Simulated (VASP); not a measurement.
# Si (a cell with a defect) in VASP: a series of runs, part 2 of 3

VASP 6.6.1. Earlier steps stand in the parts before.

## 3. Single point, LDA

INCAR reads:

```
SYSTEM = Si
PREC = Accurate ; ENCUT = 520
EDIFF = 1E-6 ; ISMEAR = -1
SIGMA = 0.05 ; LREAL = Auto
LASPH = .True. ; NELM = 100
ALGO = Normal ; ISIF = 2
LWAVE = .False. ; LCHARG = .False.
GGA = CA ; NBANDS = 163
```

KPOINTS reads:

```
Automatic mesh
0
Gamma
  1 1 1
  0 0 0
```

POSCAR reads:

```
Si
1.0
   10.8600000000      0.0000000000      0.0000000000
    0.0000000000     10.8600000000      0.0000000000
    0.0000000000      0.0000000000     10.8600000000
Si
63
Direct
    0.4994902690      0.0000016188     -0.0002341317
    0.6239874413      0.1240907826      0.1254034459
    0.7496861279      0.2495729512     -0.0003407735
    0.8754784046      0.3751109410      0.1247884914
    0.7514278626     -0.0019112275      0.2507321600
    0.8745587095      0.1251957122      0.3746740613
   -0.0000164188      0.0000663315     -0.0003671668
    0.1252091916      0.1254107286      0.1246852316
    0.2496884061      0.2503084077     -0.0003679558
    0.3746442818      0.3750009321      0.1244765261
    0.4999105038      0.5001433944     -0.0006092819
    0.6252148749      0.6251126479      0.1242667613
    0.7497620637      0.7497168285     -0.0005918658
    0.8746790012      0.8745148503      0.1237144284
    0.2499047137     -0.0004048377      0.2498110323
    0.3754706883      0.1244789154      0.3736885757
    0.4999207224      0.2499988915      0.2496482339
    0.6251411397      0.3746113187      0.3748943753
    0.7485433385      0.5008268318      0.2506773377
    0.8748267678      0.6252712958      0.3739122116
    0.5011917360     -0.0013795236      0.5010120716
    0.6248595232      0.1256012760      0.6244528201
    0.7497634149      0.2496694589      0.4994783089
    0.8743314855      0.3745829119      0.6240407880
    0.7480599321     -0.0006065659      0.7491067990
    0.8759168185      0.1248453147      0.8742896321
   -0.0005278467      0.5001186804     -0.0004652159
    0.1245914639      0.6240316707      0.1247019250
    0.2499589004      0.7497154021     -0.0005161684
    0.3751168501      0.8755474786      0.1249845942
   -0.0002574232      0.2502837469      0.2497890018
    0.1241379484      0.3755463667      0.3742479739
    0.2495358001      0.4999193386      0.2498767254
    0.3742160904      0.6254717110      0.3747701201
    0.5011677616      0.7486754016      0.2508651667
    0.6250617548      0.8747579477      0.3750405864
   -0.0014273247     -0.0014118997      0.4982127769
    0.1244891644      0.1246988190      0.6253197063
    0.2498968281      0.2498465256      0.4993738524
    0.3750687760      0.3755494938      0.6250142506
    0.5008827800      0.5013447466      0.4980291897
    0.6244277377      0.6254840645      0.6243237781
    0.8751792977      0.8761512491      0.6258929305
    0.2497074629     -0.0001369924      0.7494933714
    0.3744096773      0.1255456701      0.8746852979
    0.4996967122      0.2505179044      0.7493894885
    0.6242256952      0.3753692083      0.8740896997
    0.7510542697      0.5013741780      0.7477665284
    0.8743360337      0.6252693325      0.8746258769
   -0.0011655547      0.7514138733      0.2502184069
    0.1250750793      0.8744150099      0.3748373745
   -0.0018729124      0.5014700612      0.5010061402
    0.1250976605      0.6252104607      0.6242512713
    0.2496174149      0.7498752814      0.4995653500
    0.3741684117      0.8747421695      0.6240778461
   -0.0001437832      0.2502640567      0.7493068628
    0.1249914956      0.3751112259      0.8746721381
    0.2500204200      0.5001345831      0.7493828528
    0.3754766301      0.6244719357      0.8739021160
    0.5010253705      0.7519837236      0.7482449589
    0.6249254847      0.8748628180      0.8753739481
   -0.0012550922      0.7487729327      0.7483477109
    0.1245679655      0.8757376376      0.8743721502
```

Potentials or basis: VASP PAW LDA potentials, release 64 (Si).

Command:

```sh
$ cat potpaw_LDA.64/Si/POTCAR > POTCAR
$ mpirun -np 1 vasp_gam > vasp.out
```

It took 4 min on 1 thread of Intel Xeon Platinum 8488C (Sapphire Rapids), shared host; peak memory 0.68 GiB.

The run converged. Its results:

```yaml
Free_energy: -365.4437 eV
Pressure: -1.3 GPa
Largest_force: 0.027 eV/Å
Band_gap_on_the_k_mesh: zero (filled and empty bands touch)
```

Forces on the atoms (eV/Å):
```
Si   0.002  0.004  0.001
Si  -0.001  0.016 -0.020
Si  -0.006  0.008  0.003
Si   0.000  0.006  0.004
Si   0.006  0.020  0.013
Si  -0.001 -0.001  0.005
Si   0.002  0.005 -0.010
Si  -0.006 -0.014 -0.001
Si   0.005 -0.003 -0.001
Si  -0.006 -0.008 -0.008
Si   0.011  0.001 -0.003
Si  -0.010  0.006 -0.004
Si  -0.004  0.011  0.004
Si  -0.010 -0.001 -0.006
Si   0.002  0.012 -0.002
Si  -0.012 -0.005  0.003
Si   0.011 -0.002 -0.005
Si  -0.002 -0.011  0.016
Si   0.001  0.016 -0.002
Si   0.005 -0.023  0.004
Si  -0.012  0.017  0.015
Si   0.003 -0.003 -0.002
Si  -0.002  0.010 -0.005
Si  -0.008 -0.014 -0.004
Si   0.004 -0.011 -0.010
Si   0.004  0.003 -0.002
Si  -0.003 -0.002 -0.005
Si  -0.012 -0.008  0.011
Si   0.001  0.006 -0.004
Si   0.001  0.000  0.003
Si  -0.004 -0.007 -0.002
Si   0.004 -0.001 -0.012
Si   0.002  0.009 -0.008
Si   0.004 -0.012 -0.006
Si   0.003 -0.006 -0.001
Si  -0.001 -0.016 -0.019
Si   0.005  0.024 -0.003
Si  -0.006 -0.012 -0.006
Si  -0.004  0.003  0.002
Si   0.002 -0.007  0.006
Si   0.004  0.004 -0.008
Si   0.009 -0.017  0.004
Si   0.004  0.001 -0.010
Si  -0.004  0.009 -0.001
Si   0.007 -0.008  0.003
Si   0.003 -0.010  0.001
Si  -0.004  0.017  0.007
Si  -0.008 -0.005  0.024
Si   0.011 -0.001  0.001
Si   0.004 -0.006  0.006
Si   0.006  0.013  0.009
Si   0.013  0.005 -0.010
Si   0.003  0.008  0.006
Si   0.000  0.000 -0.002
Si  -0.004  0.008 -0.001
Si  -0.007 -0.006  0.000
Si   0.002 -0.007  0.014
Si  -0.005  0.013 -0.001
Si   0.002 -0.014 -0.005
Si  -0.002 -0.008  0.007
Si   0.003  0.001 -0.003
Si  -0.002 -0.013  0.024
Si  -0.002  0.004 -0.004
```

Levels at points of the mesh, in eV from the Fermi level:
```csv
k point,band 121,band 122,band 123,band 124,band 125,band 126,band 127,band 128,band 129,band 130
"(0.00, 0.00, 0.00)",-1.70,-1.70,-0.81,-0.81,-0.81,0.05,0.05,0.06,0.13,0.14
```

Caveat: the k points lie up to 0.58 Å⁻¹ apart.

## 4. Single point, LDA

INCAR reads:

```
PREC = Accurate
ENCUT = 520
EDIFF = 1E-6
ISMEAR = -1
SIGMA = 0.05
LREAL = Auto
LASPH = T
NELM = 80
ALGO = Normal
ISIF = 2
LWAVE = F
LCHARG = F
NBANDS = 163
```

KPOINTS reads:

```
Automatic mesh
0
Gamma
  1 1 1
```

POSCAR reads:

```
Si
1.0
   10.8600000000      0.0000000000      0.0000000000
    0.0000000000     10.8600000000      0.0000000000
    0.0000000000      0.0000000000     10.8600000000
Si
63
Direct
    0.4997631261      0.0002368739     -0.0002368739
    0.6250617529      0.1251111514      0.1250617529
    0.7492568759      0.2504317025      0.0004317025
    0.8764619836      0.3762045296      0.1262045296
    0.7502734400      0.0005000579      0.2502734400
    0.8750000000      0.1250000000      0.3750000000
    0.0007431241     -0.0004317025      0.0004317025
    0.1249382471      0.1248888486      0.1250617529
    0.2502368739      0.2497631261     -0.0002368739
    0.3751111514      0.3750617529      0.1250617529
    0.5004317025      0.4992568759      0.0004317025
    0.6262045296      0.6264619836      0.1262045296
    0.7502734400      0.7497265600     -0.0005000579
    0.8735380164      0.8737954704      0.1262045296
    0.2495682975     -0.0004317025      0.2492568759
    0.3750000000      0.1250000000      0.3750000000
    0.5004317025      0.2504317025      0.2492568759
    0.6262045296      0.3762045296      0.3764619836
    0.7501291767      0.5001291767      0.2501291767
    0.7501291767      0.7498708233      0.4998708233
    0.5004317025     -0.0004317025      0.5007431241
    0.6250617529      0.1248888486      0.6249382471
    0.7502734400      0.2494999421      0.4997265600
    0.8735380164      0.3762045296      0.6237954704
    0.7492568759     -0.0004317025      0.7495682975
    0.8750000000      0.1250000000      0.8750000000
   -0.0002734400      0.5002734400     -0.0005000579
    0.1237954704      0.6235380164      0.1262045296
    0.2495682975      0.7507431241      0.0004317025
    0.3748888486      0.8749382471      0.1250617529
   -0.0002734400      0.2494999421      0.2502734400
    0.1237954704      0.3762045296      0.3735380164
    0.2505000579      0.5002734400      0.2502734400
    0.3750000000      0.6250000000      0.3750000000
    0.4994999421      0.7497265600      0.2502734400
    0.6262045296      0.8737954704      0.3735380164
   -0.0002734400      0.0005000579      0.4997265600
    0.1249382471      0.1251111514      0.6249382471
    0.2495682975      0.2504317025      0.5007431241
    0.3748888486      0.3750617529      0.6249382471
    0.4994999421      0.5002734400      0.4997265600
    0.6262045296      0.6235380164      0.6237954704
    0.8764619836      0.8737954704      0.6237954704
    0.2502368739      0.0002368739      0.7502368739
    0.3750000000      0.1250000000      0.8750000000
    0.4997631261      0.2497631261      0.7502368739
    0.6250617529      0.3750617529      0.8751111514
    0.7502734400      0.5002734400      0.7505000579
    0.8750000000      0.6250000000      0.8750000000
   -0.0001291767      0.7498708233      0.2501291767
    0.1237954704      0.8737954704      0.3764619836
   -0.0001291767      0.5001291767      0.4998708233
    0.1237954704      0.6264619836      0.6237954704
    0.2505000579      0.7497265600      0.4997265600
    0.3751111514      0.8749382471      0.6249382471
    0.0007431241      0.2504317025      0.7495682975
    0.1249382471      0.3750617529      0.8748888486
    0.2495682975      0.4992568759      0.7495682975
    0.3750000000      0.6250000000      0.8750000000
    0.5004317025      0.7507431241      0.7495682975
    0.6250617529      0.8749382471      0.8748888486
   -0.0002734400      0.7497265600      0.7505000579
    0.1249382471      0.8749382471      0.8751111514
```

Potentials or basis: VASP PAW LDA potentials, release 64 (Si).

Command:

```sh
$ cat potpaw_LDA.64/Si/POTCAR > POTCAR
$ mpirun -np 1 vasp_gam > vasp.out
```

OUTCAR:

```text
PREC = Accurate
   ENCUT = 520
   EDIFF = 1E-6
   ISMEAR = -1
   LREAL = Auto
   LASPH = T
   NELM = 80
   ISIF = 2

 ion  position               nearest neighbor table
   1  0.500  0.000  1.000-  45 2.35  30 2.35   2 2.35  61 2.35
   2  0.625  0.125  0.125-   3 2.35  17 2.35   5 2.35   1 2.35
   3  0.749  0.250  0.000-   2 2.35  47 2.35  26 2.36   4 2.37
   4  0.876  0.376  0.126-  27 2.35  31 2.35  19 2.35   3 2.37
   5  0.750  0.001  0.250-   6 2.34  14 2.35  36 2.35   2 2.35
   6  0.875  0.125  0.375-   5 2.34  23 2.34  31 2.34  37 2.34
[... 10 lines left out ...]
  17  0.500  0.250  0.249-   2 2.35  10 2.35  16 2.36  18 2.37
[... 32 lines left out ...]
  50  1.000  0.750  0.250-  14 2.35  28 2.35  51 2.35
  51  0.124  0.874  0.376-  37 2.35  54 2.35  50 2.35  15 2.37
  52  1.000  0.500  0.500-  24 2.35  32 2.35  53 2.35
  53  0.124  0.626  0.624-  54 2.35  62 2.35  52 2.35  58 2.37
  54  0.251  0.750  0.500-  34 2.34  51 2.35  53 2.35  55 2.35
  55  0.375  0.875  0.625-  21 2.35  60 2.35  54 2.35  44 2.35
  56  0.001  0.250  0.750-  38 2.35  57 2.35  26 2.36  24 2.37
  57  0.125  0.375  0.875-  56 2.35  58 2.35  27 2.35   9 2.35
  58  0.250  0.499  0.750-  40 2.35  57 2.35  59 2.36  53 2.37
  59  0.375  0.625  0.875-  11 2.36  29 2.36  58 2.36  60 2.36
  60  0.500  0.751  0.750-  55 2.35  61 2.35  59 2.36  42 2.37
  61  0.625  0.875  0.875-  25 2.35  60 2.35  13 2.35   1 2.35
  62  1.000  0.750  0.751-  49 2.34  43 2.35  53 2.35  63 2.35
  63  0.125  0.875  0.875-   7 2.35  29 2.35  62 2.35  44 2.35

  LATTYP: Found a simple cubic cell.
 ALAT       =    10.8600000000

  Lattice vectors:

 A1 = (  10.8600000000,   0.0000000000,   0.0000000000)
 A2 = (   0.0000000000,  10.8600000000,   0.0000000000)
 A3 = (   0.0000000000,   0.0000000000,  10.8600000000)

Analysis of symmetry for initial positions (statically):
=====================================================================
 Subroutine PRICEL returns:
 Original cell was already a primitive cell.

 Routine SETGRP: Setting up the symmetry group for a
 simple cubic supercell.

 Subroutine GETGRP returns: Found 24 space group operations
 (whereof  2 operations were pure point group operations)
 out of a pool of 48 trial point group operations.
[... 241 lines left out ...]
   LHFCALC =     F    Hartree Fock is set to
   AEXX    =    0.0000 exact exchange contribution
   IVDW    =     0    specifies the selected vdW correction
   LEPSILON=     F    determine dielectric tensor
   LRPA    =     F    only Hartree local field effects (RPA)
 non-spin polarized calculation
  energy-cutoff  :      520.00
  volume of cell :     1280.82
 maximum number of plane-waves:     17229
 NGX is ok and might be reduce to    84
   NGX = 41   NGY = 41   NGZ = 41

 number of electron     251.9999973 magnetization

 Free energy of the ion-electron system (eV)
  ---------------------------------------------------
  ext. energy  EPLUGINS =         0.00000000
  ---------------------------------------------------
  free energy    TOTEN  =      -365.44528638 eV

  energy without entropy =     -365.18223431  energy(sigma->0) =     -365.31376035

 E-fermi :   6.1508     XC(G=0):  -9.5383

 val. band max:        5.3423456323   @ k =   0.0000   0.0000   0.0000
 cond. band min:       6.2030243471   @ k =   0.0000   0.0000   0.0000
 fundamental gap:      0.8606787148
 Fermi energy:         6.1508248392

 k-point     1 :       0.0000    0.0000    0.0000
  band No.  band energies     occupation
      1      -6.2860      2.00000
      2      -5.2369      2.00000
      3      -5.2369      2.00000
      4      -5.2307      2.00000
      5      -5.2307      2.00000
      6      -5.2307      2.00000
[... 130 lines left out ...]
    137       6.7433      0.00001
    138       6.8388      0.00000
 [bands above 138 left out]

------------------------ aborting loop because EDIFF is reached ----------------------------------------

  FORCE on cell =-STRESS in cart. coord.  units (eV):
  Direction    XX          YY          ZZ          XY          YZ          ZX
  --------------------------------------------------------------------------------------
  -------------------------------------------------------------------------------------
  Total      -10.3559665    -10.3559665    -10.3559665      0.0000000      0.0000000      0.0000000
  in kB      -12.9542342    -12.9542342    -12.9542342      0.0000000      0.0000000      0.0000000
  external PRESSURE =     -12.9542342 kB  Pullay stress =       0.0000000 kB

 VOLUME and BASIS-vectors are now :
 -----------------------------------------------------------------------------
  energy-cutoff  :      520.00
  volume of cell :     1280.82
      direct lattice vectors                 reciprocal lattice vectors
    10.860000000  0.000000000  0.000000000     0.092081031  0.000000000  0.000000000
     0.000000000 10.860000000  0.000000000     0.000000000  0.092081031  0.000000000
     0.000000000  0.000000000 10.860000000     0.000000000  0.000000000  0.092081031

 POSITION                                       TOTAL-FORCE (eV/Angst)
 -----------------------------------------------------------------------------------
      5.42743      0.00257     10.85743         0.001104     -0.001104      0.001104
      6.78817      1.35871      1.35817         0.000529      0.000383      0.000529
      8.13693      2.71969      0.00469        -0.000871     -0.002101     -0.002101
      9.51838      4.08558      1.37058         0.002861      0.005365      0.005365
      8.14797      0.00543      2.71797         0.002054     -0.000582      0.002054
      9.50250      1.35750      4.07250        -0.000000     -0.000000      0.000000
[... 55 lines left out ...]
     10.85703      8.14203      8.15043        -0.002054     -0.002054     -0.000582
      1.35683      9.50183      9.50371        -0.000529     -0.000529      0.000383
 -----------------------------------------------------------------------------------
    total drift:                                0.000000      0.000000      0.000000

  FREE ENERGIE OF THE ION-ELECTRON SYSTEM (eV)
  ---------------------------------------------------
  free  energy   TOTEN  =      -365.4452863829 eV

  energy  without entropy=     -365.1822343132  energy(sigma->0) =     -365.31376035
```

OSZICAR:

```text
N       E                     dE             d eps       ncg     rms          rms(c)
DAV:   1     0.123974575501E+04    0.12397E+04   -0.10950E+05   326   0.136E+03
DAV:   2    -0.196158164581E+03   -0.14359E+04   -0.13570E+04   417   0.218E+02
DAV:   3    -0.368458821116E+03   -0.17230E+03   -0.16523E+03   404   0.646E+01
DAV:   4    -0.374351012344E+03   -0.58922E+01   -0.58340E+01   380   0.144E+01
DAV:   5    -0.374526870971E+03   -0.17586E+00   -0.17496E+00   396   0.268E+00    0.283E+01
DAV:   6    -0.368184716659E+03    0.63422E+01   -0.51024E+00   364   0.342E+00    0.170E+01
DAV:   7    -0.365540744273E+03    0.26440E+01   -0.58054E+00   356   0.396E+00    0.358E+00
DAV:   8    -0.365457764692E+03    0.82980E-01   -0.71424E-01   364   0.169E+00    0.855E-01
DAV:   9    -0.365446730935E+03    0.11034E-01   -0.94357E-02   380   0.558E-01    0.542E-01
DAV:  10    -0.365445044887E+03    0.16860E-02   -0.12211E-02   372   0.188E-01    0.356E-01
DAV:  11    -0.365445325742E+03   -0.28086E-03   -0.17227E-03   364   0.715E-02    0.152E-01
DAV:  12    -0.365445288166E+03    0.37576E-04   -0.52203E-04   404   0.457E-02    0.264E-02
DAV:  13    -0.365445288724E+03   -0.55776E-06   -0.15192E-04   380   0.270E-02    0.303E-02
DAV:  14    -0.365445286730E+03    0.19944E-05   -0.20554E-05   388   0.798E-03    0.170E-02
DAV:  15    -0.365445286383E+03    0.34664E-06   -0.17398E-06   260   0.295E-03
   1 F= -.36544529E+03 E0= -.36531376E+03  d E =-.263052E+00
```

stdout:

```text
POSCAR found type information on POSCAR Si
 POSCAR found :  1 types and      63 ions
 scaLAPACK will be used
 LDA part: xc-table for (Slater(with rela. corr.)+CA(PZ))
 , standard interpolation
 POSCAR, INCAR and KPOINTS ok, starting setup
 FFT: planning ... GRIDC
 FFT: planning ... GRID_SOFT
 FFT: planning ... GRID
 WAVECAR not read
 entering main loop
```

Wall time 3.4 min (1 thread of Intel Xeon Platinum 8488C (Sapphire Rapids), shared host); peak memory 0.67 GiB.

What came out:

```yaml
Free_energy: -365.4453 eV
Pressure: -1.3 GPa
Largest_force: 0.010 eV/Å
Band_gap_on_the_k_mesh: zero (filled and empty bands touch)
```

Forces in eV/Å, atoms in the order of the input:
```
Si   0.001 -0.001  0.001
Si   0.001  0.000  0.001
Si  -0.001 -0.002 -0.002
Si   0.003  0.005  0.005
Si   0.002 -0.001  0.002
Si   0.000  0.000  0.000
Si   0.001  0.002 -0.002
Si  -0.001  0.000  0.001
Si  -0.001  0.001  0.001
Si   0.000  0.001  0.001
Si  -0.002 -0.001 -0.002
Si   0.005  0.003  0.005
Si   0.002 -0.002  0.001
Si  -0.003 -0.005  0.005
Si   0.002  0.002 -0.001
Si   0.000  0.000  0.000
Si  -0.002 -0.002 -0.001
Si   0.005  0.005  0.003
Si  -0.006 -0.006 -0.006
Si  -0.006  0.006  0.006
Si  -0.002  0.002  0.001
Si   0.001  0.000 -0.001
Si   0.002  0.001 -0.002
Si  -0.003  0.005 -0.005
Si  -0.001  0.002  0.002
Si   0.000  0.000  0.000
Si  -0.002  0.002  0.001
Si  -0.005 -0.003  0.005
Si   0.002  0.001 -0.002
Si   0.000 -0.001  0.001
Si  -0.002  0.001  0.002
Si  -0.005  0.005 -0.003
Si  -0.001  0.002  0.002
Si   0.000  0.000  0.000
Si   0.001 -0.002  0.002
Si   0.005 -0.005 -0.003
Si  -0.002 -0.001 -0.002
Si  -0.001  0.000 -0.001
Si   0.002 -0.002  0.001
Si   0.000  0.001 -0.001
Si   0.001  0.002 -0.002
Si   0.005 -0.003 -0.005
Si   0.003 -0.005 -0.005
Si  -0.001 -0.001 -0.001
Si   0.000  0.000  0.000
Si   0.001  0.001 -0.001
Si   0.001  0.001  0.000
Si   0.002  0.002 -0.001
Si   0.000  0.000  0.000
Si   0.006  0.006 -0.006
Si  -0.005 -0.005  0.003
Si   0.006 -0.006  0.006
Si  -0.005  0.003 -0.005
Si  -0.001 -0.002 -0.002
Si   0.000 -0.001 -0.001
Si   0.001 -0.002  0.002
Si  -0.001  0.001  0.000
Si   0.002 -0.001  0.002
Si   0.000  0.000  0.000
Si  -0.002  0.001  0.002
Si   0.001 -0.001  0.000
Si  -0.002 -0.002 -0.001
Si  -0.001 -0.001  0.000
```

Levels at points of the mesh, in eV from the Fermi level:
```csv
k point,band 123,band 124,band 125,band 126,band 127,band 128
"(0.00, 0.00, 0.00)",-0.81,-0.81,-0.81,0.05,0.05,0.05
```

Caveat: the k points lie up to 0.58 Å⁻¹ apart.

[end of part 2 of 3]

The gap in the log of VASP goes by the Fermi energy; the results here count the filled bands.